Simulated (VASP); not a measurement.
Method: PBEsol GGA, VASP's PBE PAW potentials (set 64) (plane waves; VASP).

The input files of a VASP run:

**POSCAR**
```
TaSi
1
    3.0028343319    -0.0000001496    -0.0000000000
   -1.5014169340     2.6005308013     0.0000000000
    0.0000000000     0.0000000000     7.9954098932
Ta Si
2 2
Direct
  0.0000000000   0.0000000000   0.0000000000
  0.0000000000   0.0000000000   0.5000000000
  0.3333330000   0.6666670000   0.2500000000
  0.6666670000   0.3333330000   0.7500000000
```

INCAR:
```
LCHARG = .FALSE.
POTIM = 0.015   ! step
ISIF = 3   ! ions, shape and volume
ENCUT = 530   ! plane-wave cut-off (eV)
LWAVE = .FALSE.
NELM = 100   ! most electronic steps
PREC = Accurate
LMAXMIX = 6
ISMEAR = 1   ! Methfessel-Paxton
NSW = 1   ! most ionic steps
SIGMA = 0.1
SYSTEM = TaSi
GGA = PS
EDIFF = 1E-7
NFREE = 2
LASPH = .TRUE.
ALGO = Normal   ! blocked Davidson
IBRION = 6
LREAL = .FALSE.   ! projection in real space or not
```

**KPOINTS**
```
Automatic mesh
0
Gamma
11 11 4
0 0 0
```

POTCAR, in this order: Ta_pv Si (PBE.64 set). Program: vasp_std.

Output of the run:

OUTCAR:
```
 ion  position               nearest neighbor table
   1  0.000  0.000  0.000-   3 2.65   4 2.65   3 2.65   4 2.65   4 2.65   3 2.65
   2  0.000  0.000  0.500-   3 2.65   4 2.65   3 2.65   4 2.65   4 2.65   3 2.65
   3  0.333  0.667  0.250-   1 2.65   2 2.65   1 2.65   2 2.65   1 2.65   2 2.65
   4  0.667  0.333  0.750-   1 2.65   2 2.65   1 2.65   2 2.65   1 2.65   2 2.65
  LATTYP: Found a hexagonal cell.
 ALAT       =     3.0028343319
 C/A-ratio  =     2.6626210471
 Subroutine PRICEL returns:
 Original cell was already a primitive cell.
 Subroutine GETGRP returns: Found 24 space group operations
The static configuration has the point symmetry D_3d.
 The point group associated with its full space group is D_6h.
The dynamic configuration has the point symmetry D_3d.
 Subroutine INISYM returns: Found 24 space group operations
 Subroutine IBZKPT returns following result:
 Found     48 irreducible k-points:

 Following reciprocal coordinates:
            Coordinates               Weight
  0.000000  0.000000  0.000000      1.000000
  0.090909  0.000000  0.000000      6.000000
  0.181818  0.000000  0.000000      6.000000
  0.272727  0.000000  0.000000      6.000000
  0.363636 -0.000000  0.000000      6.000000
  0.454545 -0.000000  0.000000      6.000000
  0.090909  0.090909  0.000000      6.000000
  0.181818  0.090909  0.000000     12.000000
  0.272727  0.090909  0.000000     12.000000
  0.363636  0.090909  0.000000     12.000000
  0.454545  0.090909  0.000000      6.000000
  0.181818  0.181818  0.000000      6.000000
  0.272727  0.181818  0.000000     12.000000
  0.363636  0.181818  0.000000     12.000000
  0.272727  0.272727  0.000000      6.000000
  0.363636  0.272727  0.000000      6.000000
  0.000000  0.000000  0.250000      2.000000
  0.090909  0.000000  0.250000     12.000000
  0.181818  0.000000  0.250000     12.000000
  0.272727  0.000000  0.250000     12.000000
...
```

### OSZICAR
```
...
DAV:   8    -0.379505259311E+02    0.13576E-05   -0.39028E-06  6791   0.188E-02    0.532E-02
DAV:   9    -0.379505262037E+02   -0.27260E-06   -0.12410E-06  6843   0.111E-02    0.151E-02
DAV:  10    -0.379505262113E+02   -0.75620E-08   -0.21095E-07  3928   0.453E-03
  13 F= -.37950526E+02 E0= -.37949932E+02  d E =-.178135E-02
       N       E                     dE             d eps       ncg     rms          rms(c)
DAV:   1    -0.379680873269E+02   -0.17561E-01   -0.16623E+00  5388   0.109E+01    0.574E-01
DAV:   2    -0.379627895079E+02    0.52978E-02   -0.71908E-02  5922   0.225E+00    0.356E-01
DAV:   3    -0.379561403648E+02    0.66491E-02   -0.11280E-02  7142   0.768E-01    0.131E-01
DAV:   4    -0.379554374695E+02    0.70290E-03   -0.62233E-03  7313   0.446E-01    0.650E-02
DAV:   5    -0.379552805207E+02    0.15695E-03   -0.12012E-03  7422   0.217E-01    0.194E-02
DAV:   6    -0.379552881775E+02   -0.76568E-05   -0.74843E-05  6020   0.594E-02    0.102E-02
DAV:   7    -0.379552905957E+02   -0.24181E-05   -0.31140E-06  7214   0.141E-02    0.595E-03
DAV:   8    -0.379552910891E+02   -0.49344E-06   -0.40921E-07  5886   0.610E-03    0.278E-03
DAV:   9    -0.379552911415E+02   -0.52440E-07   -0.67814E-08  3435   0.230E-03
  14 F= -.37955291E+02 E0= -.37954426E+02  d E =-.259517E-02
       N       E                     dE             d eps       ncg     rms          rms(c)
DAV:   1    -0.379445438566E+02    0.10747E-01   -0.23544E+00  5244   0.126E+01    0.215E-01
DAV:   2    -0.379552893446E+02   -0.10745E-01   -0.12745E-01  5381   0.289E+00    0.101E-01
DAV:   3    -0.379553391831E+02   -0.49839E-04   -0.13206E-03  7046   0.252E-01    0.632E-02
DAV:   4    -0.379553304893E+02    0.86939E-05   -0.44304E-04  6988   0.131E-01    0.437E-02
DAV:   5    -0.379552905548E+02    0.39934E-04   -0.19842E-04  7364   0.842E-02    0.532E-03
DAV:   6    -0.379552912098E+02   -0.65498E-06   -0.86130E-06  5917   0.205E-02    0.305E-03
DAV:   7    -0.379552911427E+02    0.67018E-07   -0.20828E-07  4856   0.354E-03
  15 F= -.37955291E+02 E0= -.37954426E+02  d E =-.259515E-02
       N       E                     dE             d eps       ncg     rms          rms(c)
DAV:   1    -0.379456255763E+02    0.96656E-02   -0.18144E+00  2204   0.115E+01    0.192E-01
DAV:   2    -0.379542674625E+02   -0.86419E-02   -0.99937E-02  2276   0.281E+00    0.706E-02
DAV:   3    -0.379542709582E+02   -0.34956E-05   -0.14417E-03  2988   0.288E-01    0.393E-02
DAV:   4    -0.379542384101E+02    0.32548E-04   -0.21067E-04  2922   0.106E-01    0.265E-02
DAV:   5    -0.379542123014E+02    0.26109E-04   -0.12290E-04  2999   0.734E-02    0.136E-02
DAV:   6    -0.379542004828E+02    0.11819E-04   -0.24915E-05  2499   0.407E-02    0.397E-03
DAV:   7    -0.379541992654E+02    0.12174E-05   -0.32196E-06  2687   0.138E-02    0.212E-03
DAV:   8    -0.379541988348E+02    0.43062E-06   -0.29849E-07  2223   0.485E-03    0.926E-04
DAV:   9    -0.379541987132E+02    0.12162E-06   -0.48451E-08  1459   0.190E-03    0.275E-04
DAV:  10    -0.379541986743E+02    0.38840E-07   -0.10271E-08  1399   0.870E-04
  16 F= -.37954199E+02 E0= -.37953344E+02  d E =-.256482E-02
       N       E                     dE             d eps       ncg     rms          rms(c)
DAV:   1    -0.379386709850E+02    0.15528E-01   -0.33529E+00  2219   0.159E+01    0.351E-01
DAV:   2    -0.379541817782E+02   -0.15511E-01   -0.20059E-01  2252   0.382E+00    0.109E-01
DAV:   3    -0.379542416592E+02   -0.59881E-04   -0.34581E-03  2825   0.440E-01    0.614E-02
DAV:   4    -0.379542274255E+02    0.14234E-04   -0.55830E-04  2940   0.152E-01    0.434E-02
DAV:   5    -0.379542012036E+02    0.26222E-04   -0.23556E-04  3071   0.911E-02    0.232E-02
DAV:   6    -0.379541990720E+02    0.21317E-05   -0.23211E-05  2721   0.355E-02    0.648E-03
DAV:   7    -0.379541986649E+02    0.40702E-06   -0.39129E-06  2649   0.143E-02    0.325E-03
DAV:   8    -0.379541986631E+02    0.18090E-08   -0.27143E-07  2177   0.479E-03
  17 F= -.37954199E+02 E0= -.37953344E+02  d E =-.256480E-02
       N       E                     dE             d eps       ncg     rms          rms(c)
DAV:   1    -0.379510281661E+02    0.31705E-02   -0.95632E-01  6981   0.854E+00    0.144E-01
DAV:   2    -0.379555169028E+02   -0.44887E-02   -0.55280E-02  7172   0.205E+00    0.569E-02
DAV:   3    -0.379555387784E+02   -0.21876E-04   -0.97153E-04  9026   0.224E-01    0.347E-02
DAV:   4    -0.379555087908E+02    0.29988E-04   -0.55249E-05  8314   0.500E-02    0.159E-02
DAV:   5    -0.379554987025E+02    0.10088E-04   -0.23417E-05  8458   0.263E-02    0.342E-03
DAV:   6    -0.379554976588E+02    0.10437E-05   -0.43528E-06  8455   0.113E-02    0.132E-03
DAV:   7    -0.379554974846E+02    0.17419E-06   -0.62268E-07  8364   0.460E-03    0.564E-04
DAV:   8    -0.379554974471E+02    0.37464E-07   -0.12284E-07  4645   0.237E-03
  18 F= -.37955497E+02 E0= -.37954639E+02  d E =-.257563E-02
       N       E                     dE             d eps       ncg     rms          rms(c)
DAV:   1    -0.379555588656E+02   -0.61381E-04   -0.93434E-02  7037   0.138E+00    0.128E-01
DAV:   2    -0.379555489734E+02    0.98921E-05   -0.16184E-03  8644   0.249E-01    0.666E-02
DAV:   3    -0.379554968112E+02    0.52162E-04   -0.18469E-04  8050   0.858E-02    0.147E-02
DAV:   4    -0.379554977443E+02   -0.93311E-06   -0.12745E-05  8721   0.250E-02    0.921E-03
DAV:   5    -0.379554974005E+02    0.34381E-06   -0.77851E-07  8574   0.636E-03    0.417E-03
DAV:   6    -0.379554972415E+02    0.15900E-06   -0.54556E-07  7938   0.472E-03    0.466E-04
DAV:   7    -0.379554972403E+02    0.12737E-08   -0.39286E-08  4461   0.140E-03
  19 F= -.37955497E+02 E0= -.37954639E+02  d E =-.257560E-02
       N       E                     dE             d eps       ncg     rms          rms(c)
DAV:   1    -0.379530471878E+02    0.24501E-02   -0.11409E-01  2280   0.171E+00    0.266E-01
DAV:   2    -0.379550393433E+02   -0.19922E-02   -0.33691E-02  2970   0.975E-01    0.202E-01
DAV:   3    -0.379532264345E+02    0.18129E-02   -0.14965E-02  2922   0.520E-01    0.979E-02
DAV:   4    -0.379539717927E+02   -0.74536E-03   -0.52647E-04  2668   0.157E-01    0.182E-02
DAV:   5    -0.379540980405E+02   -0.12625E-03   -0.33910E-05  2714   0.397E-02    0.123E-02
DAV:   6    -0.379542592564E+02   -0.16122E-03   -0.48529E-06  2828   0.150E-02    0.325E-03
DAV:   7    -0.379542883199E+02   -0.29063E-04   -0.50416E-07  2582   0.460E-03    0.186E-03
DAV:   8    -0.379543126925E+02   -0.24373E-04   -0.77367E-08  1495   0.174E-03    0.658E-04
DAV:   9    -0.379543227390E+02   -0.10047E-04   -0.21294E-08  1399   0.967E-04    0.259E-04
DAV:  10    -0.379543240520E+02   -0.13130E-05   -0.45058E-09  1375   0.446E-04    0.169E-04
DAV:  11    -0.379543248976E+02   -0.84556E-06   -0.16210E-09  1372   0.251E-04    0.718E-05
DAV:  12    -0.379543265584E+02   -0.16608E-05   -0.77076E-10  1363   0.162E-04    0.312E-05
DAV:  13    -0.379543264713E+02    0.87106E-07   -0.24012E-10  1357   0.910E-05
  20 F= -.37954326E+02 E0= -.37953480E+02  d E =-.253852E-02
       N       E                     dE             d eps       ncg     rms          rms(c)
DAV:   1    -0.379574890805E+02   -0.31625E-02   -0.27058E-01  2375   0.249E+00    0.505E-01
DAV:   2    -0.379625154994E+02   -0.50264E-02   -0.13976E-01  2953   0.163E+00    0.405E-01
DAV:   3    -0.379543791370E+02    0.81364E-02   -0.60694E-02  2902   0.997E-01    0.191E-01
DAV:   4    -0.379543395851E+02    0.39552E-04   -0.18523E-03  2591   0.298E-01    0.320E-02
DAV:   5    -0.379543292653E+02    0.10320E-04   -0.12384E-04  2693   0.771E-02    0.231E-02
DAV:   6    -0.379543270743E+02    0.21909E-05   -0.13440E-05  2775   0.264E-02    0.650E-03
DAV:   7    -0.379543268235E+02    0.25083E-06   -0.13508E-06  2699   0.776E-03    0.331E-03
DAV:   8    -0.379543267921E+02    0.31438E-07   -0.22260E-07  1905   0.281E-03
  21 F= -.37954327E+02 E0= -.37953481E+02  d E =-.253849E-02
```

File OUTCAR:
```
------------------------ aborting loop because EDIFF is reached ----------------------------------------
  FORCE on cell =-STRESS in cart. coord.  units (eV):
  Direction    XX          YY          ZZ          XY          YZ          ZX
  --------------------------------------------------------------------------------------
  Total        0.0697209      0.0697209      0.0043185      0.0000000      0.0000000      0.0000000
  in kB        1.7891201      1.7891200      0.1108188      0.0000001      0.0000000      0.0000000
  external PRESSURE =       1.2296863 kB  Pullay stress =       0.0000000 kB
  volume of cell :       62.44
      direct lattice vectors                 reciprocal lattice vectors
     3.002834332 -0.000000150  0.000000000     0.333018714  0.192268416  0.000000000
    -1.501416934  2.600530801  0.000000000     0.000000019  0.384536891  0.000000000
     0.000000000  0.000000000  7.995409893     0.000000000  0.000000000  0.125071762
 POSITION                                       TOTAL-FORCE (eV/Angst)
 -----------------------------------------------------------------------------------
      0.00000      0.00000      0.00000         0.000000      0.000000     -0.122393
      0.00000      0.00000      3.99770         0.000000      0.000000     -0.117514
     -0.00000      1.73369      1.98385        -0.000000     -0.000000      0.224423
      1.50142      0.86684      5.99656        -0.000000     -0.000000      0.015484
 -----------------------------------------------------------------------------------
    total drift:                                0.000000      0.000000     -0.000057
  FREE ENERGIE OF THE ION-ELECTRON SYSTEM (eV)
  ---------------------------------------------------
  free  energy   TOTEN  =       -37.9543267921 eV

  energy  without entropy=      -37.9517883063  energy(sigma->0) =      -37.95348063

   1 f  =   12.680609 THz    79.674615 2PiTHz  422.979580 cm-1    52.442761 meV
             X         Y         Z           dx          dy          dz
      0.000000  0.000000  0.000000     0.000000   -0.000000   -0.259159
      0.000000  0.000000  3.997705     0.000000   -0.000000   -0.259159
     -0.000001  1.733688  1.998852    -0.000000    0.000000    0.657903
      1.501419  0.866843  5.996557    -0.000000    0.000000    0.657903

   2 f  =   11.010771 THz    69.182717 2PiTHz  367.279799 cm-1    45.536871 meV
             X         Y         Z           dx          dy          dz
      0.000000  0.000000  0.000000     0.000000   -0.000000    0.000000
      0.000000  0.000000  3.997705     0.000000   -0.000000    0.000000
     -0.000001  1.733688  1.998852    -0.000000    0.000000    0.707107
      1.501419  0.866843  5.996557    -0.000000    0.000000   -0.707107

   3 f  =    6.810722 THz    42.793025 2PiTHz  227.181216 cm-1    28.166868 meV
             X         Y         Z           dx          dy          dz
      0.000000  0.000000  0.000000     0.235722    0.108003    0.000000
      0.000000  0.000000  3.997705     0.235722    0.108003    0.000000
     -0.000001  1.733688  1.998852    -0.598066   -0.274021    0.000000
      1.501419  0.866843  5.996557    -0.598066   -0.274021    0.000000

   4 f  =    6.810721 THz    42.793023 2PiTHz  227.181204 cm-1    28.166867 meV
             X         Y         Z           dx          dy          dz
      0.000000  0.000000  0.000000    -0.108003    0.235722   -0.000000
      0.000000  0.000000  3.997705    -0.108003    0.235722    0.000000
     -0.000001  1.733688  1.998852     0.274021   -0.598066    0.000000
      1.501419  0.866843  5.996557     0.274021   -0.598066   -0.000000

   5 f  =    6.235649 THz    39.179740 2PiTHz  207.998872 cm-1    25.788562 meV
             X         Y         Z           dx          dy          dz
      0.000000  0.000000  0.000000    -0.000000   -0.000000   -0.000000
      0.000000  0.000000  3.997705    -0.000000    0.000000   -0.000000
     -0.000001  1.733688  1.998852    -0.642843   -0.294538   -0.000000
      1.501419  0.866843  5.996557     0.642843    0.294538   -0.000000

   6 f  =    6.235649 THz    39.179738 2PiTHz  207.998861 cm-1    25.788560 meV
             X         Y         Z           dx          dy          dz
      0.000000  0.000000  0.000000     0.000000   -0.000000    0.000000
      0.000000  0.000000  3.997705     0.000000   -0.000000   -0.000000
     -0.000001  1.733688  1.998852     0.294538   -0.642843   -0.000000
      1.501419  0.866843  5.996557    -0.294538    0.642843    0.000000

   7 f  =    4.679418 THz    29.401652 2PiTHz  156.088594 cm-1    19.352510 meV
             X         Y         Z           dx          dy          dz
      0.000000  0.000000  0.000000    -0.000000   -0.000000   -0.707107
      0.000000  0.000000  3.997705     0.000000    0.000000    0.707107
     -0.000001  1.733688  1.998852    -0.000000    0.000000    0.000000
      1.501419  0.866843  5.996557     0.000000    0.000000   -0.000000

   8 f  =    3.318977 THz    20.853745 2PiTHz  110.709142 cm-1    13.726178 meV
             X         Y         Z           dx          dy          dz
      0.000000  0.000000  0.000000     0.642843    0.294538   -0.000000
      0.000000  0.000000  3.997705    -0.642843   -0.294538    0.000000
     -0.000001  1.733688  1.998852     0.000000   -0.000000   -0.000000
      1.501419  0.866843  5.996557     0.000000    0.000000   -0.000000

   9 f  =    3.318976 THz    20.853744 2PiTHz  110.709136 cm-1    13.726177 meV
             X         Y         Z           dx          dy          dz
      0.000000  0.000000  0.000000     0.294538   -0.642843   -0.000000
      0.000000  0.000000  3.997705    -0.294538    0.642843    0.000000
     -0.000001  1.733688  1.998852    -0.000000   -0.000000    0.000000
      1.501419  0.866843  5.996557    -0.000000   -0.000000    0.000000

  10 f/i=    0.000558 THz     0.003505 2PiTHz    0.018610 cm-1     0.002307 meV
             X         Y         Z           dx          dy          dz
      0.000000  0.000000  0.000000     0.000000   -0.000000   -0.657903
      0.000000  0.000000  3.997705     0.000000   -0.000000   -0.657903
     -0.000001  1.733688  1.998852     0.000000   -0.000000   -0.259159
      1.501419  0.866843  5.996557     0.000000   -0.000000   -0.259159

  11 f/i=    0.001021 THz     0.006416 2PiTHz    0.034060 cm-1     0.004223 meV
             X         Y         Z           dx          dy          dz
      0.000000  0.000000  0.000000     0.281345   -0.594656    0.000000
      0.000000  0.000000  3.997705     0.281345   -0.594656    0.000000
     -0.000001  1.733688  1.998852     0.110890   -0.234378    0.000000
      1.501419  0.866843  5.996557     0.110890   -0.234378    0.000000

  12 f/i=    0.001021 THz     0.006416 2PiTHz    0.034060 cm-1     0.004223 meV
             X         Y         Z           dx          dy          dz
      0.000000  0.000000  0.000000    -0.594656   -0.281345   -0.000000
      0.000000  0.000000  3.997705    -0.594656   -0.281345   -0.000000
     -0.000001  1.733688  1.998852    -0.234378   -0.110890   -0.000000
      1.501419  0.866843  5.996557    -0.234378   -0.110890   -0.000000

...
```
(Selected blocks of OUTCAR.)

The structure was generated: TaSi was put into the NiAs type (P6_3/mmc), which need not be its known phase. It was relaxed first with its symmetry kept, which changed the volume by -28 % and left a cell much longer along c relative to a than the starting one. This cell is no stable phase: although the optical modes at Γ are all real, the run's elastic constants give C66 = -91 GPa, so it is unstable to shear in the basal plane.
